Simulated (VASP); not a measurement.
Level of theory: LDA (Ceperley-Alder, Perdew-Zunger), VASP's LDA PAW potentials (set 64) (plane waves; VASP).

VASP ran on this input.

### POSCAR
```
TiHg
4.0835150
  0.7352937359   0.0000000000   0.0000000000
  0.0000000000   0.7352937359   0.0000000000
  0.0000000000   0.0000000000   1.0000000000
Ti Hg
1 1
Direct
  0.4835290000   0.4914780000   0.5023400000
  0.0164710000   0.0085220000  -0.0023400000
```

**KPOINTS**
```
Automatic mesh
0
Gamma
7 7 6
0 0 0
```

### INCAR
```
SYSTEM = TiHg
PREC = Accurate
ENCUT = 300
EDIFF = 1E-6
NELM = 100
ALGO = Normal
LREAL = .FALSE.
LASPH = .TRUE.
ISMEAR = -1
SIGMA = 0.05
LMAXMIX = 6
LWAVE = .FALSE.
LCHARG = .FALSE.
ISIF = 2
ISPIN = 2
LORBIT = 11
```

POTCAR, in this order: Ti_sv Hg (LDA.64 set). Program: vasp_std. The INCAR's line for the spin-polarised start is left out here.

Output of the run:

### OSZICAR
```
       N       E                     dE             d eps       ncg     rms          rms(c)
DAV:   1     0.174021381341E+03    0.17402E+03   -0.96714E+03 10274   0.110E+03
DAV:   2     0.180846915561E+01   -0.17221E+03   -0.16952E+03 10897   0.352E+02
DAV:   3    -0.106807074829E+02   -0.12489E+02   -0.12402E+02 16939   0.855E+01
DAV:   4    -0.109772805327E+02   -0.29657E+00   -0.29522E+00 11417   0.112E+01
DAV:   5    -0.109831853869E+02   -0.59049E-02   -0.59034E-02 12602   0.133E+00    0.108E+01
DAV:   6    -0.990755686662E+01    0.10756E+01   -0.53899E+00 11160   0.217E+01    0.414E+00
DAV:   7    -0.981885906398E+01    0.88698E-01   -0.65909E-01 11168   0.764E+00    0.383E+00
DAV:   8    -0.979394588275E+01    0.24913E-01   -0.99446E-02 10926   0.265E+00    0.160E+00
DAV:   9    -0.979035307770E+01    0.35928E-02   -0.94744E-03 11137   0.109E+00    0.322E-01
DAV:  10    -0.979053882746E+01   -0.18575E-03   -0.48438E-04 12147   0.151E-01    0.125E-01
DAV:  11    -0.979081879678E+01   -0.27997E-03   -0.30728E-04 11554   0.967E-02    0.875E-02
DAV:  12    -0.979095360127E+01   -0.13480E-03   -0.68109E-05 13147   0.424E-02    0.654E-02
DAV:  13    -0.979118601484E+01   -0.23241E-03   -0.33983E-04 11768   0.881E-02    0.444E-02
DAV:  14    -0.979126723320E+01   -0.81218E-04   -0.13577E-04 13794   0.536E-02    0.257E-02
DAV:  15    -0.979129226588E+01   -0.25033E-04   -0.41568E-05 12521   0.295E-02    0.131E-02
DAV:  16    -0.979129898584E+01   -0.67200E-05   -0.23644E-05 11765   0.226E-02    0.639E-03
DAV:  17    -0.979129974048E+01   -0.75464E-06   -0.70554E-07  5680   0.691E-03
   1 F= -.97912997E+01 E0= -.97787911E+01  d E =-.250173E-01  mag=    -0.0003
```

### OUTCAR
```
------------------------ aborting loop because EDIFF is reached ----------------------------------------
  FORCE on cell =-STRESS in cart. coord.  units (eV):
  Direction    XX          YY          ZZ          XY          YZ          ZX
  --------------------------------------------------------------------------------------
  Total       -1.5566157     -1.5605057     -1.5303216      0.0344794     -0.0168232     -0.0325338
  in kB      -67.7435244    -67.9128154    -66.5992135      1.5005340     -0.7321398     -1.4158627
  external PRESSURE =     -67.4185178 kB  Pullay stress =       0.0000000 kB
  volume of cell :       36.81
      direct lattice vectors                 reciprocal lattice vectors
     3.002583000  0.000000000  0.000000000     0.333046580  0.000000000  0.000000000
     0.000000000  3.002583000  0.000000000     0.000000000  0.333046580  0.000000000
     0.000000000  0.000000000  4.083515000     0.000000000  0.000000000  0.244887064
 POSITION                                       TOTAL-FORCE (eV/Angst)
 -----------------------------------------------------------------------------------
      1.45184      1.47570      2.05131         0.260276      0.136150     -0.085546
      0.04946      0.02559      4.07396        -0.260276     -0.136150      0.085546
 -----------------------------------------------------------------------------------
    total drift:                               -0.000546      0.000742     -0.000217
  FREE ENERGIE OF THE ION-ELECTRON SYSTEM (eV)
  ---------------------------------------------------
  free  energy   TOTEN  =        -9.7912997405 eV

  energy  without entropy=       -9.7662824028  energy(sigma->0) =       -9.77879107

 total charge

# of ion       s       p       d       tot
------------------------------------------
    1        2.170   6.085   1.904  10.159
    2        0.853   0.606   9.206  10.665
--------------------------------------------------
tot          3.023   6.691  11.110  20.824

 magnetization (x)

# of ion       s       p       d       tot
------------------------------------------
    1        0.000   0.000   0.001   0.001
    2       -0.000   0.000   0.000   0.000
--------------------------------------------------
tot          0.000   0.000   0.001   0.001
```
(Selected blocks of OUTCAR.)

At this cut-off the stress carries a Pulay error, which pulls relaxed volumes low. The run has a spin-polarised start.

The structure comes from a computed database's TiHg entry (P4/mmm); how it stands against other phases isn't given here. The cell was not relaxed at this level, atoms are displaced from their ideal sites.
